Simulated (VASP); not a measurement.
These are LDA (Ceperley-Alder, Perdew-Zunger) with spin-orbit coupling, VASP's LDA PAW potentials (set 64) (plane waves; VASP) values and carry that method's errors.

A VASP calculation is set up with these files.

**POSCAR**
```
SiRu
1
    4.7486230000     0.0000000000     0.0000000000
    0.0000000000     4.7486230000     0.0000000000
    0.0000000000     0.0000000000     4.7486230000
Si Ru
4 4
Direct
  0.1624200000   0.3375800000   0.6624200000
  0.3375800000   0.6624200000   0.1624200000
  0.6624200000   0.1624200000   0.3375800000
  0.8375800000   0.8375800000   0.8375800000
  0.8705900000   0.6294100000   0.3705900000
  0.6294100000   0.3705900000   0.8705900000
  0.3705900000   0.8705900000   0.6294100000
  0.1294100000   0.1294100000   0.1294100000
```

KPOINTS:
```
Regular mesh
0
G
  7 7 7
```

### INCAR
```
ALGO  =  Normal
EDIFF  =  1E-6
ENCUT  =  300
GGA_COMPAT  =  .FALSE.
ISIF  =  2
ISMEAR  =  -1
LASPH  =  .TRUE.
LCHARG  =  .FALSE.
LMAXMIX  =  4
LNONCOLLINEAR  =  .TRUE.
LORBIT  =  11
LREAL  =  .FALSE.
LSORBIT  =  .TRUE.
LWAVE  =  .FALSE.
MAGMOM  =  24*0.0
NELM  =  100
PREC  =  Accurate
SIGMA  =  0.05
SYSTEM  =  SiRu
```

POTCAR, in this order: Si Ru_pv (LDA.64 set). Program: vasp_ncl.

What VASP printed:

**OUTCAR**
```
 ion  position               nearest neighbor table
   1  0.162  0.338  0.662-   5 2.40   6 2.43   7 2.43   8 2.43   7 2.72   8 2.72   6 2.72   2 2.95
                             2 2.95   3 2.95   4 2.95   3 2.95   4 2.95
   2  0.338  0.662  0.162-   6 2.40   5 2.43   7 2.43   8 2.43   5 2.72   7 2.72   8 2.72   1 2.95
                             1 2.95   3 2.95   3 2.95   4 2.95   4 2.95
   3  0.662  0.162  0.338-   7 2.40   6 2.43   5 2.43   8 2.43   6 2.72   5 2.72   8 2.72   1 2.95
                             4 2.95   2 2.95   2 2.95   1 2.95   4 2.95
   4  0.838  0.838  0.838-   8 2.40   6 2.43   7 2.43   5 2.43   6 2.72   5 2.72   7 2.72   2 2.95
                             3 2.95   1 2.95   3 2.95   1 2.95   2 2.95
   5  0.871  0.629  0.371-   1 2.40   2 2.43   3 2.43   4 2.43   3 2.72   4 2.72   2 2.72   8 2.91
                             6 2.91   6 2.91   8 2.91   7 2.91   7 2.91
   6  0.629  0.371  0.871-   2 2.40   1 2.43   3 2.43   4 2.43   1 2.72   3 2.72   4 2.72   8 2.91
                             5 2.91   5 2.91   7 2.91   7 2.91   8 2.91
   7  0.371  0.871  0.629-   3 2.40   2 2.43   1 2.43   4 2.43   2 2.72   1 2.72   4 2.72   8 2.91
                             8 2.91   5 2.91   6 2.91   6 2.91   5 2.91
   8  0.129  0.129  0.129-   4 2.40   2 2.43   3 2.43   1 2.43   2 2.72   1 2.72   3 2.72   5 2.91
                             6 2.91   7 2.91   7 2.91   5 2.91   6 2.91
  LATTYP: Found a simple cubic cell.
 ALAT       =     4.7486230000
 Subroutine PRICEL returns:
 Original cell was already a primitive cell.
 Subroutine GETGRP returns: Found 12 space group operations
The static configuration has the point symmetry C_3 .
 The point group associated with its full space group is T   .
The dynamic configuration has the point symmetry C_3 .
The overall configuration has the point symmetry C_3 .
 Subroutine INISYM returns: Found 12 space group operations
 Subroutine IBZKPT returns following result:
 Found     35 irreducible k-points:

 Following reciprocal coordinates:
            Coordinates               Weight
  0.000000  0.000000  0.000000      1.000000
  0.142857  0.000000  0.000000      6.000000
  0.285714  0.000000  0.000000      6.000000
  0.428571  0.000000  0.000000      6.000000
  0.142857  0.142857  0.000000     12.000000
  0.285714  0.142857  0.000000     12.000000
 -0.142857  0.285714  0.000000     12.000000
  0.428571  0.142857  0.000000     12.000000
 -0.142857  0.428571  0.000000     12.000000
  0.285714  0.285714  0.000000     12.000000
  0.428571  0.285714  0.000000     12.000000
 -0.285714  0.428571  0.000000     12.000000
  0.428571  0.428571  0.000000     12.000000
  0.142857  0.142857  0.142857      4.000000
 -0.142857 -0.142857 -0.142857      4.000000
  0.285714  0.142857  0.142857     12.000000
 -0.285714 -0.142857 -0.142857     12.000000
  0.428571  0.142857  0.142857     12.000000
 -0.428571 -0.142857 -0.142857     12.000000
  0.285714  0.285714  0.142857     12.000000
 -0.285714 -0.285714 -0.142857     12.000000
  0.428571  0.285714  0.142857     12.000000
 -0.428571 -0.285714 -0.142857     12.000000
 -0.285714  0.428571  0.142857     12.000000
  0.285714 -0.428571 -0.142857     12.000000
  0.428571  0.428571  0.142857     12.000000
 -0.428571 -0.428571 -0.142857     12.000000
  0.285714  0.285714  0.285714      4.000000
 -0.285714 -0.285714 -0.285714      4.000000
  0.428571  0.285714  0.285714     12.000000
 -0.428571 -0.285714 -0.285714     12.000000
  0.428571  0.428571  0.285714     12.000000
 -0.428571 -0.428571 -0.285714     12.000000
  0.428571  0.428571  0.428571      4.000000
 -0.428571 -0.428571 -0.428571      4.000000
   k-points           NKPTS =     35   k-points in BZ     NKDIM =     35   number of bands    NBANDS=     86
   number of dos      NEDOS =    301   number of ions     NIONS =      8
   total plane-waves  NPLWV =  21952
   dimension x,y,z NGX =    28 NGY =   28 NGZ =   28
   dimension x,y,z NGXF=    56 NGYF=   56 NGZF=   56
   ions per type =               4   4
   PREC   = accura    normal or accurate (medium, high low for compatibility)
   ISTART =      0    job   : 0-new  1-cont  2-samecut
...
```

File OSZICAR:
```
       N       E                     dE             d eps       ncg     rms          rms(c)
DAV:   1     0.552924125001E+03    0.55292E+03   -0.30162E+04  7156   0.113E+03
DAV:   2    -0.400014731559E+02   -0.59293E+03   -0.56563E+03  6630   0.390E+02
DAV:   3    -0.748528786112E+02   -0.34851E+02   -0.33769E+02  7354   0.867E+01
DAV:   4    -0.756261126265E+02   -0.77323E+00   -0.76968E+00  7080   0.121E+01
DAV:   5    -0.756456882315E+02   -0.19576E-01   -0.19561E-01  7654   0.186E+00    0.309E+01
DAV:   6    -0.730752130582E+02    0.25705E+01   -0.20600E+01  6698   0.260E+01    0.723E+00
DAV:   7    -0.725902269986E+02    0.48499E+00   -0.29186E+00  6660   0.997E+00    0.727E+00
DAV:   8    -0.724613936410E+02    0.12883E+00   -0.42000E-01  6592   0.337E+00    0.128E+00
DAV:   9    -0.724588235039E+02    0.25701E-02   -0.22847E-02  7428   0.722E-01    0.552E-01
DAV:  10    -0.724578536877E+02    0.96982E-03   -0.11533E-03  6816   0.201E-01    0.333E-01
DAV:  11    -0.724575086713E+02    0.34502E-03   -0.11225E-03  6926   0.217E-01    0.655E-02
DAV:  12    -0.724574994459E+02    0.92255E-05   -0.10545E-04  6738   0.688E-02    0.359E-02
DAV:  13    -0.724574991392E+02    0.30664E-06   -0.38050E-06  6386   0.987E-03
   1 F= -.72457499E+02 E0= -.72450695E+02  d E =-.136088E-01  mag=    -0.0000    -0.0000     0.0000
```

**OUTCAR**
```
------------------------ aborting loop because EDIFF is reached ----------------------------------------
  FORCE on cell =-STRESS in cart. coord.  units (eV):
  Direction    XX          YY          ZZ          XY          YZ          ZX
  --------------------------------------------------------------------------------------
  Total       -8.3053708     -8.3053708     -8.3053708     -0.0000000     -0.0000000      0.0000000
  in kB     -124.2700668   -124.2700668   -124.2700668     -0.0000000     -0.0000000      0.0000000
  external PRESSURE =    -124.2700668 kB  Pullay stress =       0.0000000 kB
  volume of cell :      107.08
      direct lattice vectors                 reciprocal lattice vectors
     4.748623000  0.000000000  0.000000000     0.210587364  0.000000000  0.000000000
     0.000000000  4.748623000  0.000000000     0.000000000  0.210587364  0.000000000
     0.000000000  0.000000000  4.748623000     0.000000000  0.000000000  0.210587364
 POSITION                                       TOTAL-FORCE (eV/Angst)
 -----------------------------------------------------------------------------------
      0.77127      1.60304      3.14558         0.069367     -0.069367      0.069367
      1.60304      3.14558      0.77127        -0.069367      0.069367      0.069367
      3.14558      0.77127      1.60304         0.069367      0.069367     -0.069367
      3.97735      3.97735      3.97735        -0.069367     -0.069367     -0.069367
      4.13410      2.98883      1.75979         0.125372     -0.125372      0.125372
      2.98883      1.75979      4.13410        -0.125372      0.125372      0.125372
      1.75979      4.13410      2.98883         0.125372      0.125372     -0.125372
      0.61452      0.61452      0.61452        -0.125372     -0.125372     -0.125372
 -----------------------------------------------------------------------------------
    total drift:                               -0.000000     -0.000000     -0.000000
  FREE ENERGIE OF THE ION-ELECTRON SYSTEM (eV)
  ---------------------------------------------------
  free  energy   TOTEN  =       -72.4574991392 eV

  energy  without entropy=      -72.4438903194  energy(sigma->0) =      -72.45069473

 total charge

# of ion       s       p       d       tot
------------------------------------------
    1        0.745   0.859   0.000   1.605
    2        0.745   0.859   0.000   1.605
    3        0.745   0.859   0.000   1.605
    4        0.745   0.859   0.000   1.605
    5        0.331   6.307   6.166  12.804
    6        0.331   6.307   6.166  12.804
    7        0.331   6.307   6.166  12.804
    8        0.331   6.307   6.166  12.804
--------------------------------------------------
tot          4.304  28.667  24.666  57.637

 magnetization (x)

# of ion       s       p       d       tot
------------------------------------------
    1        0.000   0.000   0.000   0.000
    2       -0.000  -0.000   0.000  -0.000
    3        0.000   0.000   0.000   0.000
    4       -0.000  -0.000   0.000  -0.000
    5        0.000   0.000   0.000   0.000
    6       -0.000  -0.000  -0.000  -0.000
    7        0.000   0.000   0.000   0.000
    8       -0.000  -0.000  -0.000  -0.000
--------------------------------------------------
tot          0.000  -0.000   0.000   0.000

 magnetization (y)

# of ion       s       p       d       tot
------------------------------------------
    1       -0.000  -0.000   0.000  -0.000
    2        0.000   0.000   0.000   0.000
    3        0.000   0.000   0.000   0.000
    4       -0.000  -0.000   0.000  -0.000
    5       -0.000  -0.000  -0.000  -0.000
    6        0.000   0.000   0.000   0.000
    7        0.000   0.000   0.000   0.000
    8       -0.000  -0.000  -0.000  -0.000
--------------------------------------------------
tot         -0.000  -0.000   0.000   0.000

 magnetization (z)

# of ion       s       p       d       tot
------------------------------------------
    1        0.000   0.000   0.000   0.000
    2        0.000   0.000   0.000   0.000
    3       -0.000  -0.000   0.000  -0.000
    4       -0.000  -0.000   0.000  -0.000
    5        0.000   0.000   0.000   0.000
    6        0.000   0.000   0.000   0.000
    7       -0.000  -0.000  -0.000  -0.000
    8       -0.000  -0.000  -0.000  -0.000
--------------------------------------------------
tot          0.000   0.000   0.000   0.000

 Ion:    1  E_soc:     -0.0006350

 Ion:    2  E_soc:     -0.0006350

 Ion:    3  E_soc:     -0.0006350

 Ion:    4  E_soc:     -0.0006350

 Ion:    5  E_soc:     -0.2598016

 Ion:    6  E_soc:     -0.2598016

 Ion:    7  E_soc:     -0.2598016

 Ion:    8  E_soc:     -0.2598016
```
(Selected blocks of OUTCAR.)

At this cut-off the stress carries a Pulay error, which pulls relaxed volumes low.

The structure comes from a computed database's SiRu entry; how it stands against other phases isn't given here. The cell was not relaxed at this level. The run is one of a series of settings (GGA removed, GGA_COMPAT = .FALSE., LNONCOLLINEAR = .TRUE., LSORBIT = .TRUE., MAGMOM = 0.0 0.0 0.0 0.0 0.0 0.0 0.0 0.0 0.0 0.0 0.0 0.0 0.0 0.0 0.0 0.0 0.0 0.0 0.0 0.0 0.0 0.0 0.0 0.0, POTCAR Si Ru_pv (LDA.64 set), program vasp_ncl against the base run), some of them coarse on purpose.
